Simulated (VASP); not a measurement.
# KSi2 (P4/mmm) in VASP: relaxation of cell and atoms with PBE

Aim: the relaxation of cell and atoms of KSi2 with PBE.

Program: VASP 6.6.1. These are calculated values, not measurements. Logs are shortened: lines on timing, memory, paths and dates and some standing lists are left out, and cuts for length are marked.

## Step 1: The crystal as given

It takes space group P4/mmm (No. 123, tetragonal). The conventional cell has a = 3.583 Å, b = 3.583 Å, c = 4.392 Å, α = 90.00°, β = 90.00°, γ = 90.00°. Around K (site symmetry 4/mmm) lie 8 Si at 2.83 Å. Si (site symmetry mmm) has 4 Si at 2.53 Å and 4 K at 2.83 Å as nearest neighbours.

The cell was built by a generator and needn't be a form met in nature.

## Step 2: Relaxation of cell and atoms, PBE

The input, INCAR:

```
PREC = Accurate ; ENCUT = 600
EDIFF = 1E-7 ; ISMEAR = 0
SIGMA = 0.1 ; LREAL = False
LASPH = True ; NELM = 100
ALGO = Normal ; ISIF = 3
LWAVE = False ; LCHARG = False
GGA = PE ; IBRION = 2
NSW = 90 ; EDIFFG = -0.04
```

The input, KPOINTS:

```
regular mesh
0
Gamma
  6 6 4
```

The input, POSCAR:

```
KSi2
1.0
    3.5830127400      0.0000000000      0.0000000000
    0.0000000000      3.5830127400      0.0000000000
    0.0000000000      0.0000000000      4.3918383100
K Si
1 2
Direct
    0.5000000000      0.5000000000      0.5000000000
    0.0000000000      0.5000000000      0.0000000000
    0.5000000000      0.0000000000      0.0000000000
```

Potentials or basis: VASP PAW PBE potentials, release 64 (K_sv, Si).

Launch:

```sh
$ cat potpaw_PBE.64/K_sv/POTCAR potpaw_PBE.64/Si/POTCAR > POTCAR
$ mpirun -np 1 vasp_std > vasp.out
```

OUTCAR:

```text
PREC = Accurate
   ENCUT = 600
   EDIFF = 1E-7
   ISMEAR = 0
   LREAL = False
   LASPH = True
   NELM = 100
   ISIF = 3
   GGA = PE
   IBRION = 2
   NSW = 90
   EDIFFG = -0.04

 ion  position               nearest neighbor table
   1  0.500  0.500  0.500-   2 2.83   3 2.83   2 2.83   3 2.83   3 2.83   3 2.83   2 2.83   2 2.83

   2  0.000  0.500  0.000-   3 2.53   3 2.53   3 2.53   3 2.53   1 2.83   1 2.83   1 2.83   1 2.83

   3  0.500  0.000  0.000-   2 2.53   2 2.53   2 2.53   2 2.53   1 2.83   1 2.83   1 2.83   1 2.83

  LATTYP: Found a simple tetragonal cell.
 ALAT       =     3.5830127400
 C/A-ratio  =     1.2257389601

  Lattice vectors:

 A1 = (   3.5830127400,   0.0000000000,   0.0000000000)
 A2 = (   0.0000000000,   3.5830127400,   0.0000000000)
 A3 = (   0.0000000000,   0.0000000000,   4.3918383100)

Analysis of symmetry for initial positions (statically):
=====================================================================
 Subroutine PRICEL returns:
 Original cell was already a primitive cell.

 Routine SETGRP: Setting up the symmetry group for a
 simple tetragonal supercell.

 Subroutine GETGRP returns: Found 16 space group operations
 (whereof 16 operations were pure point group operations)
 out of a pool of 16 trial point group operations.

The static configuration has the point symmetry D_4h.

Analysis of symmetry for dynamics (positions and initial velocities):
=====================================================================
 Subroutine PRICEL returns:
 Original cell was already a primitive cell.

 Routine SETGRP: Setting up the symmetry group for a
 simple tetragonal supercell.

 Subroutine GETGRP returns: Found 16 space group operations
 (whereof 16 operations were pure point group operations)
 out of a pool of 16 trial point group operations.

The dynamic configuration has the point symmetry D_4h.

 Subroutine INISYM returns: Found 16 space group operations
 (whereof 16 operations are pure point group operations),
 and found     1 'primitive' translations

----------------------------------------------------------------------------------------

                                     Primitive cell

  volume of cell :      56.3823

  direct lattice vectors                    reciprocal lattice vectors
     3.583012740  0.000000000  0.000000000     0.279094737  0.000000000  0.000000000
     0.000000000  3.583012740  0.000000000     0.000000000  0.279094737  0.000000000
     0.000000000  0.000000000  4.391838310     0.000000000  0.000000000  0.227695086

  length of vectors
     3.583012740  3.583012740  4.391838310     0.279094737  0.279094737  0.227695086

  position of ions in fractional coordinates (direct lattice)
     0.500000000  0.500000000  0.500000000
     0.000000000  0.500000000  0.000000000
     0.500000000  0.000000000  0.000000000

  ion indices of the primitive-cell ions
   primitive index   ion index
                 1           1
                 2           2
                 3           3

----------------------------------------------------------------------------------------

 KPOINTS: regular mesh

Automatic generation of k-mesh.
 Grid dimensions read from file:
 generate k-points for:    6    6    4

 Generating k-lattice:

  Cartesian coordinates                     Fractional coordinates (reciprocal lattice)
     0.046515790  0.000000000  0.000000000     0.166666667  0.000000000  0.000000000
     0.000000000  0.046515790  0.000000000     0.000000000  0.166666667  0.000000000
     0.000000000  0.000000000  0.056923771     0.000000000  0.000000000  0.250000000

  Length of vectors
     0.046515790  0.046515790  0.056923771

  Shift w.r.t. Gamma in fractional coordinates (k-lattice)
     0.000000000  0.000000000  0.000000000

 Subroutine IBZKPT returns following result:
 ===========================================

 Found     30 irreducible k-points:

 Following reciprocal coordinates:
            Coordinates               Weight
  0.000000  0.000000  0.000000      1.000000
  0.166667  0.000000  0.000000      4.000000
  0.333333  0.000000  0.000000      4.000000
  0.500000  0.000000  0.000000      2.000000
  0.166667  0.166667  0.000000      4.000000
  0.333333  0.166667  0.000000      8.000000
[... 16 lines left out ...]
  0.333333  0.000000  0.500000      4.000000
  0.500000  0.000000  0.500000      2.000000
 [... further k-points ...]
   k-points           NKPTS =     30   k-points in BZ     NKDIM =     30   number of bands    NBANDS=     12
   number of dos      NEDOS =    301   number of ions     NIONS =      3
   total plane-waves  NPLWV =  32400
   dimension x,y,z NGX =    30 NGY =   30 NGZ =   36
   dimension x,y,z NGXF=    60 NGYF=   60 NGZF=   72
   ions per type =               1   2
   NGX,Y,Z   is equivalent  to a cutoff of  13.92, 13.92, 13.63 a.u.
   NGXF,Y,Z  is equivalent  to a cutoff of  27.84, 27.84, 27.25 a.u.
 SYSTEM =  unknown system
   PREC   = accura    normal or accurate (medium, high low for compatibility)
   ISTART =      0    job   : 0-new  1-cont  2-samecut
   ICHARG =      2    charge: 1-file 2-atom 10-const
   ISPIN  =      1    spin polarized calculation?
   LNONCOLLINEAR =      F non collinear calculations
   LSORBIT =      F    spin-orbit coupling
   LASPH  =      T    aspherical Exc in radial PAW
   ENCUT  =  600.0 eV  44.10 Ry    6.64 a.u.   7.16  7.16  8.77*2*pi/ulx,y,z
   NELM   =    100;   NELMIN=  2; NELMDL= -5     # of ELM steps
   EDIFF  = 0.1E-06   stopping-criterion for ELM
   LREAL  =      F    real-space projection
   EDIFFG = -.4E-01   stopping-criterion for IOM
   NSW    =     90    number of steps for IOM
   IBRION =      2    ionic relax: 0-MD 1-quasi-New 2-CG
   NFREE  =      1    steps in history (QN), initial steepest desc. (CG)
   ISIF   =      3    stress and relaxation
   ISYM   =      2    0-nonsym 1-usesym 2-fastsym
   POTIM  = 0.5000    time-step for ionic-motion
   TEBEG  =    0.0;   TEEND  =   0.0 temperature during run
   PSTRESS=    0.0 pullay stress
   NELECT =      17.0000    total number of electrons
   NUPDOWN=      -1.0000    fix difference up-down
   EMIN   =  10.00;   EMAX   =-10.00  energy-range for DOS
   EFERMI =   0.00;   METHOD = LEGACY
   ISMEAR =     0;   SIGMA  =   0.10  broadening in eV -4-tet -1-fermi 0-gaus
   EFERMI_NEDOS =   21; number of points for ismear=-14 and -15
   IALGO  =     38    algorithm
   IMIX   =      4    mixing-type and parameters
     AMIX     =   0.40;   BMIX     =  1.00
     AMIX_MAG =   1.60;   BMIX_MAG =  1.00
  volume/ion in A,a.u.               =      18.79       126.83
  Fermi-wavevector in a.u.,A,eV,Ry     =   1.097767  2.074479 16.396274  1.205092
  Thomas-Fermi vector in A             =   2.234133
   LORBIT       =      0    0 simple, 1 ext, 2 COOP (PROOUT), +10 PAW based schemes
   GGA     = PE    functional components
   LHFCALC =     F    Hartree Fock is set to
   AEXX    =    0.0000 exact exchange contribution
   IVDW    =     0    specifies the selected vdW correction
   LEPSILON=     F    determine dielectric tensor
   LRPA    =     F    only Hartree local field effects (RPA)
 conjugate gradient relaxation of ions
 non-spin polarized calculation
 Gauss-broadening in eV      SIGMA  =   0.10
  energy-cutoff  :      600.00
  volume of cell :       56.38
 maximum number of plane-waves:      1932
 NGX is ok and might be reduce to    30
   NGX = 15   NGY = 15   NGZ = 17

--------------------------------------- Ionic step        1  -------------------------------------------

 number of electron      17.0000000 magnetization

 Free energy of the ion-electron system (eV)
  ---------------------------------------------------
  ext. energy  EPLUGINS =         0.00000000
  ---------------------------------------------------
  free energy    TOTEN  =        -8.88209776 eV

  energy without entropy =       -8.87780961  energy(sigma->0) =       -8.87995369

 E-fermi :   5.6847     XC(G=0):  -9.9450

 val. band max:        5.6565281067   @ k =   0.5000   0.3333   0.0000
 cond. band min:       5.7452923031   @ k =   0.5000   0.3333   0.5000
 fundamental gap:      0.0887641964
 Fermi energy:         5.6847353545

 k-point     1 :       0.0000    0.0000    0.0000
  band No.  band energies     occupation
      1     -24.4453      2.00000
      2      -8.4375      2.00000
      3      -7.8825      2.00000
      4      -7.8825      2.00000
      5      -5.6373      2.00000
      6       4.0576      2.00000
      7       4.2974      2.00000
      8       4.2994      2.00000
      9       4.2994      2.00000
     10       6.1474      0.00000
     11       9.2832      0.00000
     12      10.0588      0.00000
[... 331 lines left out ...]
 k-point    24 :       0.5000    0.0000    0.5000
  band No.  band energies     occupation
      1     -24.3824      2.00000
      2      -8.7661      2.00000
      3      -8.4632      2.00000
      4      -7.8029      2.00000
      5      -2.9631      2.00000
      6      -1.6199      2.00000
      7       4.2410      2.00000
      8       4.8432      2.00000
      9       5.8777      0.00637
     10       6.8328      0.00000
     11       8.7793      0.00000
     12       8.9844      0.00000

 [... further k-points ...]

------------------------ aborting loop because EDIFF is reached ----------------------------------------

  FORCE on cell =-STRESS in cart. coord.  units (eV):
  Direction    XX          YY          ZZ          XY          YZ          ZX
  --------------------------------------------------------------------------------------
  -------------------------------------------------------------------------------------
  Total        2.5028854      2.5028854     15.8181615      0.0000000      0.0000000      0.0000000
  in kB       71.1227429     71.1227429    449.4936297      0.0000000      0.0000000      0.0000000
  external PRESSURE =     197.2463718 kB  Pullay stress =       0.0000000 kB
[... 92 lines left out ...]
  FREE ENERGIE OF THE ION-ELECTRON SYSTEM (eV)
  ---------------------------------------------------
  free  energy   TOTEN  =       -10.8870796912 eV

  energy  without entropy=      -10.8753226534  energy(sigma->0) =      -10.88120117

[... ionic steps 4 to 7 ...]

--------------------------------------- Ionic step        8  -------------------------------------------

 number of electron      17.0000004 magnetization

------------------------ aborting loop because EDIFF is reached ----------------------------------------

  FORCE on cell =-STRESS in cart. coord.  units (eV):
  Direction    XX          YY          ZZ          XY          YZ          ZX
  --------------------------------------------------------------------------------------
  -------------------------------------------------------------------------------------
  Total       -0.1174258     -0.1174258     -0.4592990      0.0000000      0.0000000      0.0000000
  in kB       -2.4699127     -2.4699127     -9.6608093      0.0000000      0.0000000      0.0000000
  external PRESSURE =      -4.8668782 kB  Pullay stress =       0.0000000 kB
[... 59 lines left out ...]
  energy  without entropy=      -11.0910764485  energy(sigma->0) =      -11.09486283

--------------------------------------- Ionic step       10  -------------------------------------------

 number of electron      17.0000002 magnetization

 Free energy of the ion-electron system (eV)
  ---------------------------------------------------
  ext. energy  EPLUGINS =         0.00000000
  ---------------------------------------------------
  free energy    TOTEN  =       -11.09890578 eV

  energy without entropy =      -11.09118386  energy(sigma->0) =      -11.09504482

 E-fermi :   3.9345     XC(G=0):  -8.6667

 val. band max:        3.9337423199   @ k =   0.0000   0.0000   0.5000
 cond. band min:       3.9544113030   @ k =   0.3333   0.0000   0.5000
 fundamental gap:      0.0206689831
 Fermi energy:         3.9344500849

 k-point     1 :       0.0000    0.0000    0.0000
  band No.  band energies     occupation
      1     -27.5273      2.00000
      2     -10.9568      2.00000
      3     -10.8843      2.00000
      4     -10.8843      2.00000
      5      -7.1485      2.00000
      6       0.7346      2.00000
      7       2.8507      2.00000
      8       2.8507      2.00000
      9       3.7644      1.98383
     10       3.7910      1.95755
     11       6.8513      0.00000
     12       8.2646      0.00000
[... 331 lines left out ...]
 k-point    24 :       0.5000    0.0000    0.5000
  band No.  band energies     occupation
      1     -27.4823      2.00000
      2     -11.3601      2.00000
      3     -10.8997      2.00000
      4     -10.8409      2.00000
      5      -4.3128      2.00000
      6      -4.2109      2.00000
      7       2.5298      2.00000
      8       2.7808      2.00000
      9       5.3193      0.00000
     10       5.4937      0.00000
     11       7.0252      0.00000
     12       7.7283      0.00000

 [... further k-points ...]

------------------------ aborting loop because EDIFF is reached ----------------------------------------

  FORCE on cell =-STRESS in cart. coord.  units (eV):
  Direction    XX          YY          ZZ          XY          YZ          ZX
  --------------------------------------------------------------------------------------
  -------------------------------------------------------------------------------------
  Total        0.0028128      0.0028128     -0.0065800      0.0000000     -0.0000000      0.0000000
  in kB        0.0601414      0.0601414     -0.1406875      0.0000000     -0.0000000      0.0000000
  external PRESSURE =      -0.0068016 kB  Pullay stress =       0.0000000 kB
[... 18 lines left out ...]
  FREE ENERGIE OF THE ION-ELECTRON SYSTEM (eV)
  ---------------------------------------------------
  free  energy   TOTEN  =       -11.0989057761 eV

  energy  without entropy=      -11.0911838552  energy(sigma->0) =      -11.09504482

 reached required accuracy - stopping structural energy minimisation
```

Wall time 1.8 min (1 thread of AMD EPYC 9R45 (Zen 5), shared host); peak memory 0.16 GiB.

What came out:

| Property | Result |
| --- | --- |
| Free energy | -11.0989 eV |
| Relaxed volume | 24.98 Å³/atom |
| Relaxed cell | a = 3.549 Å, b = 3.549 Å, c = 5.949 Å, α = 90.00°, β = 90.00°, γ = 90.00° |
| Space group after relaxing (to 0.05 Å) | P4/mmm (No. 123) |
| Energy gained by relaxing | 738.9 meV/atom |
| Ionic steps | 10 |
| Pressure after relaxing | 0.0 GPa |
| Band gap on the k mesh | none (metal or under the smearing width) |

Step by step:
```csv
step,energy change (eV),largest force (eV/Å),pressure (GPa),volume (Å³)
1,0.0000,0.0000,19.72,56.38
2,-1.9703,0.0000,-1.60,76.53
3,-2.0050,0.0000,-2.86,79.62
4,-1.9680,0.0000,-4.67,85.95
5,-2.0071,0.0000,-3.57,81.72
6,-2.2132,0.0000,-0.73,76.55
7,-2.2139,0.0000,-0.55,76.28
8,-2.2139,0.0000,-0.49,76.17
9,-2.2166,0.0000,-0.14,75.29
10,-2.2168,0.0000,0.00,74.93
```

Final structure:
```yaml
crystal:
  lattice:
    - [3.54915, 0.00000, 0.00000]
    - [0.00000, 3.54915, 0.00000]
    - [0.00000, 0.00000, 5.94882]
  atoms:
    - { symbol: K, position: [0.50000, 0.50000, 0.50000] }
    - { symbol: Si, position: [0.00000, 0.50000, 0.00000] }
    - { symbol: Si, position: [0.50000, 0.00000, 0.00000] }
```

Levels at points of the mesh, in eV from the Fermi level:
| k point | band 4 | band 5 | band 6 | band 7 | band 8 | band 9 | band 10 | band 11 | band 12 |
| --- | --- | --- | --- | --- | --- | --- | --- | --- | --- |
| (0.00, 0.00, 0.00) | -14.82 | -11.08 | -3.20 | -1.08 | -1.08 | -0.17 | -0.14 | 2.92 | 4.33 |
| (0.50, 0.00, 0.00) | -14.78 | -8.31 | -8.19 | -1.36 | -0.54 | 1.49 | 1.52 | 2.37 | 3.02 |
| (0.50, 0.50, 0.00) | -14.74 | -6.01 | -6.01 | -4.95 | -4.79 | 0.11 | 0.11 | 2.37 | 3.62 |
| (0.00, 0.00, 0.50) | -14.82 | -10.88 | -4.10 | -1.14 | -1.14 | 0.00 | 1.85 | 2.86 | 3.09 |
| (0.50, 0.00, 0.50) | -14.78 | -8.25 | -8.15 | -1.40 | -1.15 | 1.38 | 1.56 | 3.09 | 3.79 |
| (0.50, 0.50, 0.50) | -14.75 | -6.09 | -6.09 | -4.77 | -4.75 | 0.59 | 0.59 | 1.23 | 2.80 |

Caveat: the volume moved by over 15 % at a fixed basis, so the end points are rough.
